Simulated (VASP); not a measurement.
Method: PBEsol GGA with spin-orbit coupling, VASP's PBE PAW potentials (set 64) (plane waves; VASP).

A VASP calculation is set up with these files.

File POSCAR:
```
Tc3N
1.0
  2.7977900000   0.0000000000   0.0000000000
 -1.3988950000   2.4229570000   0.0000000000
  0.0000000000   0.0000000000   7.0393400000
Tc N
3 1
Cartesian
  0.0000000000   0.0000000000   3.5196700000
  1.3988963989   0.8076515257   5.6549130022
  1.3988963989   0.8076515257   1.3844269978
  0.0000000000   0.0000000000   0.0000000000
```

INCAR:
```
SYSTEM = Tc3N
PREC = Accurate
ENCUT = 400
EDIFF = 1E-6
NELM = 100
ALGO = Normal
LREAL = .FALSE.
LASPH = .TRUE.
ISMEAR = 0
SIGMA = 0.05
GGA = PS
LMAXMIX = 4
LWAVE = .FALSE.
LCHARG = .FALSE.
ISIF = 2
LSORBIT = .TRUE.
LNONCOLLINEAR = .TRUE.
MAGMOM = 0.0 0.0 0.0 0.0 0.0 0.0 0.0 0.0 0.0 0.0 0.0 0.0
GGA_COMPAT = .FALSE.
LORBIT = 11
```

**KPOINTS**
```
Automatic mesh
0
Gamma
14 14 5
0 0 0
```

POTCAR, in this order: Tc_pv N (PBE.64 set). Program: vasp_ncl.

What VASP printed:

File OUTCAR:
```
 ion  position               nearest neighbor table
   1  0.000  0.000  0.500-   2 2.68   3 2.68   2 2.68   3 2.68   2 2.68   3 2.68
   2  0.667  0.333  0.803-   4 2.13   4 2.13   4 2.13   1 2.68   1 2.68   1 2.68   3 2.77
   3  0.667  0.333  0.197-   4 2.13   4 2.13   4 2.13   1 2.68   1 2.68   1 2.68   2 2.77
   4  0.000  0.000  0.000-   2 2.13   3 2.13   2 2.13   3 2.13   2 2.13   3 2.13
  LATTYP: Found a hexagonal cell.
 ALAT       =     2.7977900000
 C/A-ratio  =     2.5160358712
 Subroutine PRICEL returns:
 Original cell was already a primitive cell.
 Subroutine GETGRP returns: Found 12 space group operations
The static configuration has the point symmetry D_3h.
The dynamic configuration has the point symmetry D_3h.
The overall configuration has the point symmetry D_3h.
 Subroutine INISYM returns: Found 12 space group operations
 Subroutine IBZKPT returns following result:
 Found    120 irreducible k-points:

 Following reciprocal coordinates:
            Coordinates               Weight
  0.000000  0.000000  0.000000      1.000000
  0.071429  0.000000  0.000000      3.000000
 -0.071429 -0.000000  0.000000      3.000000
  0.142857 -0.000000  0.000000      3.000000
 -0.142857  0.000000  0.000000      3.000000
  0.214286  0.000000  0.000000      3.000000
 -0.214286  0.000000  0.000000      3.000000
  0.285714  0.000000  0.000000      3.000000
 -0.285714  0.000000  0.000000      3.000000
  0.357143 -0.000000  0.000000      3.000000
 -0.357143  0.000000  0.000000      3.000000
  0.428571  0.000000  0.000000      3.000000
 -0.428571  0.000000  0.000000      3.000000
  0.500000  0.000000  0.000000      3.000000
  0.071429  0.071429  0.000000      6.000000
  0.142857  0.071429  0.000000      6.000000
 -0.142857 -0.071429  0.000000      6.000000
  0.214286  0.071429  0.000000      6.000000
 -0.214286 -0.071429  0.000000      6.000000
  0.285714  0.071429  0.000000      6.000000
 -0.285714 -0.071429  0.000000      6.000000
  0.357143  0.071429  0.000000      6.000000
 -0.357143 -0.071429  0.000000      6.000000
  0.428571  0.071429  0.000000      6.000000
 -0.428571 -0.071429  0.000000      6.000000
  0.142857  0.142857  0.000000      6.000000
  0.214286  0.142857  0.000000      6.000000
 -0.214286 -0.142857  0.000000      6.000000
  0.285714  0.142857  0.000000      6.000000
 -0.285714 -0.142857  0.000000      6.000000
  0.357143  0.142857  0.000000      6.000000
 -0.357143 -0.142857  0.000000      6.000000
  0.428571  0.142857  0.000000      6.000000
  0.214286  0.214286  0.000000      6.000000
  0.285714  0.214286  0.000000      6.000000
 -0.285714 -0.214286  0.000000      6.000000
  0.357143  0.214286  0.000000      6.000000
 -0.357143 -0.214286  0.000000      6.000000
  0.285714  0.285714  0.000000      6.000000
  0.357143  0.285714  0.000000      6.000000
   k-points           NKPTS =    120   k-points in BZ     NKDIM =    120   number of bands    NBANDS=     52
   number of dos      NEDOS =    301   number of ions     NIONS =      4
   total plane-waves  NPLWV =  15552
   dimension x,y,z NGX =    18 NGY =   18 NGZ =   48
   dimension x,y,z NGXF=    36 NGYF=   36 NGZF=   96
   ions per type =               3   1
   PREC   = accura    normal or accurate (medium, high low for compatibility)
   ISTART =      0    job   : 0-new  1-cont  2-samecut
   ICHARG =      2    charge: 1-file 2-atom 10-const
   ISPIN  =      1    spin polarized calculation?
   LNONCOLLINEAR =      T non collinear calculations
   LSORBIT =      T    spin-orbit coupling
   INIWAV =      1    electr: 0-lowe 1-rand  2-diag
   ENCUT  =  400.0 eV  29.40 Ry    5.42 a.u.   4.56  4.56 11.48*2*pi/ulx,y,z
   NELM   =    100;   NELMIN=  2; NELMDL= -5     # of ELM steps
...
```

File OSZICAR:
```
       N       E                     dE             d eps       ncg     rms          rms(c)
DAV:   1     0.556877805184E+03    0.55688E+03   -0.22896E+04 12688   0.146E+03
DAV:   2    -0.149373719842E+02   -0.57182E+03   -0.55950E+03 13048   0.488E+02
DAV:   3    -0.471108749524E+02   -0.32174E+02   -0.31612E+02 17164   0.120E+02
DAV:   4    -0.479119161982E+02   -0.80104E+00   -0.78833E+00 15056   0.177E+01
DAV:   5    -0.479330369090E+02   -0.21121E-01   -0.20943E-01 15488   0.251E+00    0.361E+01
DAV:   6    -0.449792881375E+02    0.29537E+01   -0.30869E+01 15120   0.444E+01    0.126E+01
DAV:   7    -0.465800940384E+02   -0.16008E+01   -0.33422E+01 15884   0.449E+01    0.156E+01
DAV:   8    -0.436474338759E+02    0.29327E+01   -0.17598E+01 16620   0.307E+01    0.533E+00
DAV:   9    -0.436287221091E+02    0.18712E-01   -0.10381E+00 15576   0.613E+00    0.159E+00
DAV:  10    -0.436256614923E+02    0.30606E-02   -0.11998E-01 15872   0.176E+00    0.534E-01
DAV:  11    -0.436233329219E+02    0.23286E-02   -0.12313E-02 16344   0.686E-01    0.225E-01
DAV:  12    -0.436233648582E+02   -0.31936E-04   -0.11287E-03 15220   0.242E-01    0.816E-02
DAV:  13    -0.436233121237E+02    0.52735E-04   -0.30129E-04 15728   0.100E-01    0.258E-02
DAV:  14    -0.436233137736E+02   -0.16499E-05   -0.31297E-05 15532   0.412E-02    0.133E-02
DAV:  15    -0.436233099480E+02    0.38256E-05   -0.98988E-06 13932   0.163E-02    0.418E-03
DAV:  16    -0.436233096500E+02    0.29793E-06   -0.30737E-06 12036   0.877E-03
   1 F= -.43623310E+02 E0= -.43621775E+02  d E =-.306898E-02  mag=    -0.0000    -0.0000     0.0000
```

OUTCAR:
```
------------------------ aborting loop because EDIFF is reached ----------------------------------------
  FORCE on cell =-STRESS in cart. coord.  units (eV):
  Direction    XX          YY          ZZ          XY          YZ          ZX
  --------------------------------------------------------------------------------------
  Total       -2.5655297     -2.5655292     -2.8819242      0.0000000      0.0000000     -0.0000000
  in kB      -86.1380159    -86.1380006    -96.7610058      0.0000000      0.0000000     -0.0000000
  external PRESSURE =     -89.6790074 kB  Pullay stress =       0.0000000 kB
  volume of cell :       47.72
      direct lattice vectors                 reciprocal lattice vectors
     2.797790000  0.000000000  0.000000000     0.357424968  0.206359420  0.000000000
    -1.398895000  2.422957000  0.000000000     0.000000000  0.412718839  0.000000000
     0.000000000  0.000000000  7.039340000     0.000000000  0.000000000  0.142058773
 POSITION                                       TOTAL-FORCE (eV/Angst)
 -----------------------------------------------------------------------------------
      0.00000      0.00000      3.51967        -0.000000      0.000000      0.000000
      1.39890      0.80765      5.65491         0.000000     -0.000000      0.204038
      1.39890      0.80765      1.38443         0.000000     -0.000000     -0.204038
      0.00000      0.00000      0.00000        -0.000000      0.000000      0.000000
 -----------------------------------------------------------------------------------
    total drift:                               -0.002995      0.001731      0.000000
  FREE ENERGIE OF THE ION-ELECTRON SYSTEM (eV)
  ---------------------------------------------------
  free  energy   TOTEN  =       -43.6233096500 eV

  energy  without entropy=      -43.6202406694  energy(sigma->0) =      -43.62177516

 total charge

# of ion       s       p       d       tot
------------------------------------------
    1        0.471   6.539   5.063  12.072
    2        0.430   6.578   5.139  12.147
    3        0.430   6.578   5.139  12.147
    4        1.251   2.381   0.000   3.633
--------------------------------------------------
tot          2.583  22.077  15.341  40.000

 magnetization (x)

# of ion       s       p       d       tot
------------------------------------------
    1        0.000  -0.000   0.000  -0.000
    2        0.000   0.000  -0.000  -0.000
    3        0.000   0.000   0.000   0.000
    4        0.000   0.000   0.000   0.000
--------------------------------------------------
tot          0.000   0.000   0.000   0.000

 magnetization (y)

# of ion       s       p       d       tot
------------------------------------------
    1        0.000   0.000   0.000   0.000
    2       -0.000   0.000  -0.000  -0.000
    3        0.000   0.000   0.000   0.000
    4       -0.000   0.000   0.000   0.000
--------------------------------------------------
tot         -0.000   0.000   0.000   0.000

 magnetization (z)

# of ion       s       p       d       tot
------------------------------------------
    1        0.000  -0.000   0.000  -0.000
    2        0.000   0.000   0.000   0.000
    3        0.000   0.000   0.000   0.000
    4        0.000  -0.000   0.000  -0.000
--------------------------------------------------
tot          0.000   0.000   0.000   0.000

 Ion:    1  E_soc:     -0.1924547

 Ion:    2  E_soc:     -0.1846780

 Ion:    3  E_soc:     -0.1846780

 Ion:    4  E_soc:     -0.0001674
```
(Selected blocks of OUTCAR.)

**OUTCAR**
```
 val. band max:       12.7916506791   @ k =   0.4286   0.0000   0.4000

 cond. band min:      12.7971353177   @ k =   0.1429   0.0714   0.0000


 Fermi energy:        12.7970769109

 k-point     1 :       0.0000    0.0000    0.0000
  band No.  band energies     occupation
      1     -28.3692      1.00000
      2     -28.3692      1.00000
      3     -28.3327      1.00000
      4     -28.3327      1.00000
      5     -27.6538      1.00000
      6     -27.6538      1.00000
      7     -25.7146      1.00000
      8     -25.7146      1.00000
      9     -25.6479      1.00000
     10     -25.6479      1.00000
     11     -25.2601      1.00000
     12     -25.2601      1.00000
     13     -25.2129      1.00000
     14     -25.2129      1.00000
     15     -24.7884      1.00000
     16     -24.7884      1.00000
     17     -24.6426      1.00000
     18     -24.6426      1.00000
     19      -4.1096      1.00000
     20      -4.1096      1.00000
     21       4.8077      1.00000
     22       4.8077      1.00000
     23       6.6559      1.00000
     24       6.6559      1.00000
     25       7.4029      1.00000
     26       7.4029      1.00000
     27       7.9634      1.00000
     28       7.9634      1.00000
     29       8.0068      1.00000
     30       8.0068      1.00000
     31      10.4647      1.00000
     32      10.4647      1.00000
     33      10.6139      1.00000
     34      10.6139      1.00000
     35      10.7149      1.00000
     36      10.7149      1.00000
     37      10.9709      1.00000
     38      10.9709      1.00000
     39      11.0981      1.00000
     40      11.0981      1.00000
     41      11.9728      1.00000
     42      11.9728      1.00000
     43      12.0165      1.00000
     44      12.0165      1.00000
     45      12.1476      1.00000
     46      12.1476      1.00000
     47      12.5422      1.00000
     48      12.5422      1.00000
     49      12.5933      1.00000
     50      12.5933      1.00000
     51      12.6932      0.99834
...
```

At this cut-off the stress carries a Pulay error, which pulls relaxed volumes low.

The structure comes from a computed database's Tc3N entry (P-6m2); how it stands against other phases isn't given here. The cell was not relaxed at this level. The run is one of a series of settings (GGA_COMPAT = .FALSE., LNONCOLLINEAR = .TRUE., LSORBIT = .TRUE., MAGMOM = 0.0 0.0 0.0 0.0 0.0 0.0 0.0 0.0 0.0 0.0 0.0 0.0, program vasp_ncl against the base run), some of them coarse on purpose. VASP warned that the highest band is occupied, so more bands are needed.
